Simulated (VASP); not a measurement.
Here is the system:

```xyz
2
Lattice="0.0000 2.2703 2.3307 2.2404 0.0000 2.3307 2.2404 2.2703 0.0000" Properties=species:S:1:pos:R:3 pbc="T T T"
B      0.0000     0.0000     0.0000
P      1.2175     1.1352     1.1654
```

Computed with PBE GGA, VASP's PBE PAW potentials (set 64) (plane waves; VASP). Run with 520 eV cut-off, 9×9×9 Γ-centred mesh, Gaussian smearing of 0.050 eV, potentials B P.

**Question.** What does the run give for the energy per atom (σ→0)?

**Answer.** 
The energy per atom (σ→0) is -6.413 eV/atom.

Total energies compare only between runs with the same potentials, cut-off and functional.

The compound is BP in the zinc blende structure. The cell was not relaxed at this level, atoms are displaced from their ideal sites.
